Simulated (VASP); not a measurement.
Input:

```xyz
3
Lattice="2.1165 -3.6659 0.0000 2.1165 3.6659 0.0000 0.0000 0.0000 6.9972" Properties=species:S:1:pos:R:3 pbc="T T T"
Mg     0.1200     0.0500     0.0000
I      2.1165     1.2220     1.6933
I      2.1165    -1.2220     5.3039
```

The numbers are results of PBE GGA, VASP's PBE PAW potentials (set 64) (plane waves; VASP 6.6.1), not measurements. Numerical set-up: 400 eV cut-off, 5×5×3 Γ-centred mesh, Gaussian smearing of 0.050 eV, potentials Mg I.

**Question.** The ions are relaxed. What does this cell relax into?

**Answer.** 
```xyz
3
Lattice="2.1165 -3.6659 0.0000 2.1165 3.6659 0.0000 0.0000 0.0000 6.9972" Properties=species:S:1:pos:R:3 pbc="T T T"
Mg     0.0396     0.0165     0.0001
I      2.1593     1.2413     1.6489
I      2.1541    -1.2078     5.3481
```
Space group P-3m1 (164), at a tolerance of 0.03 Å.

**Question.** How much energy does the relaxation gain?

**Answer.** The energy (σ→0) changes by -8.4 meV/atom, in 10 ionic steps.

| step | E(σ→0) (eV) | max force (eV/Å) | pressure (GPa) | volume (Å³) |
|---|---|---|---|---|
| 1 | -7.6906 | 0.238 | -0.29 | 108.58 |
| 2 | -7.6975 | 0.212 | -0.21 | 108.58 |
| 3 | -7.7114 | 0.126 | 0.08 | 108.58 |
| 4 | -7.7023 | 0.257 | 0.84 | 108.58 |
| 5 | -7.7142 | 0.068 | 0.28 | 108.58 |
| 6 | -7.7143 | 0.074 | 0.30 | 108.58 |
| 7 | -7.7151 | 0.044 | 0.25 | 108.58 |
| 8 | -7.7156 | 0.014 | 0.17 | 108.58 |
| 9 | -7.7156 | 0.014 | 0.17 | 108.58 |
| 10 | -7.7156 | 0.007 | 0.16 | 108.58 |

The compound is MgI2 in the 1T layered structure. In the starting cell atoms are displaced from their ideal sites. This run relaxes the ions in a fixed cell.
